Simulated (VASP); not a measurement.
Energy against volume of HgS (zinc blende). All values below come from revPBE GGA, VASP's PBE PAW potentials (set 64) (plane waves; VASP 6.6.1). Numerical set-up: 520 eV cut-off, 10×10×10 Γ-centred mesh, first-order Methfessel-Paxton smearing of 0.10 eV, potentials Hg S.

```
V (Å³/atom)  E (eV/atom)
-----------  -----------
27.001          -1.96259
27.836          -1.96668
28.671          -1.96373
29.507          -1.95490
```

Q: Fit these four points and predict the energy of the run at 26.166 Å³/atom.

A: A cubic in V^(−2/3), the third-order Birch-Murnaghan form, passes through the four points with V0 = 27.88 Å³/atom and B0 = 45 GPa, and gives -1.9501 eV/atom there. The run gave -1.9501 eV/atom, -0.0 meV/atom from the fit; all five points give B0 = 45 GPa.

The compound is HgS in the zinc blende structure, metacinnabar; cinnabar is the stable form. It was relaxed first, which changed the volume by +11 %.
